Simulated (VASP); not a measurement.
Input:

```
AuCu3
1.0
    3.86024     0.00000     0.00000
    0.00000     3.86024     0.00000
    0.00000     0.00000     3.86024
Cu Au
3 1
Direct
  0.00000   0.50000   0.50000
  0.50000   0.00000   0.50000
  0.50000   0.50000   0.00000
  0.00000   0.00000   0.00000
```

Method: PW91 GGA, VASP's PBE PAW potentials (set 64) (plane waves; VASP). Run with 520 eV cut-off, 8×8×8 Γ-centred mesh, first-order Methfessel-Paxton smearing of 0.10 eV, potentials Cu Au.

Question: Give the stress tensor in GPa (positive for a compressed cell).

Answer: 
```
-6.60   0.00   0.00
 0.00  -6.60   0.00
 0.00   0.00  -6.60
```
The pressure is its mean diagonal, -6.60 GPa.

The compound is Cu3Au in the L1_2 structure. This cell is one point of a volume scan, at 1.06 of the reference volume.
